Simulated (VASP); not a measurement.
Consider the following.

```
Ta
1.0
   -1.60994     1.65973     1.60994
    1.60994    -1.65973     1.60994
    1.60994     1.65973    -1.60994
Ta
1
Cartesian
  0.00000   0.00000   0.00000
```

These are PBE GGA, VASP's PBE PAW potentials (set 64) (plane waves; VASP) values and carry that method's errors. Run with 480 eV cut-off, 14×14×14 Γ-centred mesh, first-order Methfessel-Paxton smearing of 0.10 eV, potentials Ta_pv.

Unless said otherwise, spin-orbit coupling is left out, though it shifts the bands of the heavy elements here.

Task: Predict the energy per atom (σ→0), pressure, band gap (on the k-mesh) with the smallest direct gap where there is one.

Result: 
The band gap (on the k-mesh) is none (metal, semimetal or under 0.01 eV), the energy per atom (σ→0) is -11.768 eV/atom and the pressure comes out as 13.98 GPa.

The compound is Ta in the bcc structure. This cell was strained or had an atom moved on purpose.
